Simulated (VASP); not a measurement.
Mg3Sb2 (a-la2o3) is relaxed at rising pressure, each step from the one before. Symmetry mostly holds the structure type, and other phases were not tried. The mesh follows the cell, and a change of mesh leaves a small step in the series.

Input:

Space group P-3m1 (No. 164); a = b = 4.558 Å, c = 7.179 Å, α = β = 90.00°, γ = 120.00°

```
atom  site  symmetry       x       y       z
----  ----  --------  ------  ------  ------
Mg      1a      -3m.  0.0000  0.0000  0.0000
Mg      2d       3m.  0.6667  0.3333  0.3671
Sb      2d       3m.  0.3333  0.6667  0.2239
```

Computed with PBEsol GGA, VASP's PBE PAW potentials (set 64) (plane waves; VASP). Numerical set-up: 500 eV cut-off, Γ-centred meshes as listed below, Gaussian smearing of 0.050 eV at 0 and 10 GPa and first-order Methfessel–Paxton smearing of 0.1 eV at the other pressures, potentials Mg Sb.

Energy and stress use the plane-wave basis of the starting cell.

```tsv
P (GPa)	V (Å³/atom)	H − H(0) (eV/atom)	space group	k-mesh
0	25.83	0.000	P-3m1	6×6×3
5	___	___	P-3m1	8×8×5
10	22.04	1.478	P-3m1	6×6×3
20	19.97	2.779	P-3m1	9×9×5
30	18.54	3.979	P-3m1	9×9×5
45	___	___	P-3m1	9×9×5
```

**Question.** Fill in the missing entries.

**Answer.** 
- 5, V (Å³/atom): 23.59
- 5, H − H(0) (eV/atom): 0.763
- 45, V (Å³/atom): 17.02
- 45, H − H(0) (eV/atom): 5.639

Pressures at which the relaxation failed are left out.

The compound is Mg3Sb2 in the a-la2o3 structure.
